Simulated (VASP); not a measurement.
Method: PBEsol GGA, VASP's PBE PAW potentials (set 64) (plane waves; VASP).

VASP ran on this input.

File KPOINTS:
```
k-points along high-symmetry lines
15
Line-mode
Reciprocal
  0.000000   0.000000   0.000000 ! GAMMA
  0.000000   0.500000   0.000000 ! X

  0.000000   0.500000   0.000000 ! X
  0.500000   0.500000   0.000000 ! M

  0.500000   0.500000   0.000000 ! M
  0.000000   0.000000   0.000000 ! GAMMA

  0.000000   0.000000   0.000000 ! GAMMA
  0.500000   0.500000   0.500000 ! R

  0.500000   0.500000   0.500000 ! R
  0.000000   0.500000   0.000000 ! X

  0.500000   0.500000   0.500000 ! R
  0.500000   0.500000   0.000000 ! M
```

### POSCAR
```
F
1
    2.1267546229     0.0000000000    -0.0000000000
    0.0000000000     2.1267546229     0.0000000000
    0.0000000000     0.0000000000     2.1267546229
F
1
Direct
  0.0000000000   0.0000000000   0.0000000000
```

INCAR:
```
SYSTEM = F
PREC = Accurate
ENCUT = 520
EDIFF = 1E-7
NELM = 100
ALGO = Normal
LREAL = .FALSE.
LASPH = .TRUE.
ISMEAR = 0
SIGMA = 0.05
GGA = PS
LWAVE = .FALSE.
LCHARG = .FALSE.
LORBIT = 11
ICHARG = 11
```

POTCAR, in this order: F (PBE.64 set). Program: vasp_std. Read from the step before: CHGCAR.

The run wrote:

File OSZICAR:
```
       N       E                     dE             d eps       ncg     rms          rms(c)
DAV:   1     0.117931702106E+02    0.11793E+02   -0.40168E+03  1358   0.873E+02
DAV:   2    -0.703510309486E+00   -0.12497E+02   -0.11949E+02  1582   0.124E+02
DAV:   3    -0.743937683343E+00   -0.40427E-01   -0.40263E-01  1526   0.803E+00
DAV:   4    -0.743966646799E+00   -0.28963E-04   -0.28963E-04  1512   0.212E-01
DAV:   5    -0.743966695971E+00   -0.49172E-07   -0.49157E-07  1456   0.634E-03
DAV:   6    -0.743966696082E+00   -0.11073E-09   -0.18309E-09  1533   0.314E-04
   1 F= -.74396670E+00 E0= -.74317486E+00  d E =-.158366E-02
```

### OUTCAR
```
 val. band max:       -2.1855506504   @ k =   0.0714   0.5000   0.0714

 cond. band min:      -2.1456549192   @ k =   0.0000   0.3214   0.0000



 k-point     1 :       0.0000    0.0000    0.0000
  band No.  band energies     occupation
      1     -25.3308      2.00000
      2      -2.5140      2.00000
      3      -2.5140      2.00000
      4      -2.5140      2.00000
      5      10.3903      0.00000
      6      26.4296      0.00000
      7      26.4296      0.00000

 k-point     2 :       0.0000    0.0357    0.0000
  band No.  band energies     occupation
      1     -25.3142      2.00000
      2      -2.5955      2.00000
      3      -2.5077      2.00000
      4      -2.5077      2.00000
      5      10.4521      0.00000
      6      26.4076      0.00000
      7      26.4685      0.00000

 k-point     3 :       0.0000    0.0714    0.0000
  band No.  band energies     occupation
      1     -25.2647      2.00000
      2      -2.8325      2.00000
      3      -2.4892      2.00000
      4      -2.4892      2.00000
      5      10.6326      0.00000
      6      26.3318      0.00000
      7      26.5850      0.00000

 k-point     4 :       0.0000    0.1071    0.0000
  band No.  band energies     occupation
      1     -25.1838      2.00000
      2      -3.2040      2.00000
      3      -2.4592      2.00000
      4      -2.4592      2.00000
      5      10.9191      0.00000
      6      26.1777      0.00000
      7      26.7785      0.00000

 k-point     5 :       0.0000    0.1429    0.0000
  band No.  band energies     occupation
      1     -25.0741      2.00000
      2      -3.6807      2.00000
      3      -2.4192      2.00000
      4      -2.4192      2.00000
      5      11.2953      0.00000
      6      25.9156      0.00000
      7      27.0479      0.00000

 k-point     6 :       0.0000    0.1786    0.0000
  band No.  band energies     occupation
      1     -24.9398      2.00000
      2      -4.2304      2.00000
...
```

The density is held fixed in this step, so its total energy and stress have no physical meaning. The run is not spin-polarised, and it gives a metal: the "val. band max" and "cond. band min" lie in partly filled bands, and the small difference between them comes from the spacing of the k-points, not from a band gap.

The structure was generated: F was put into the simple-cubic type (Pm-3m), which need not be its known phase. It was relaxed first, which changed the volume by -15 %.
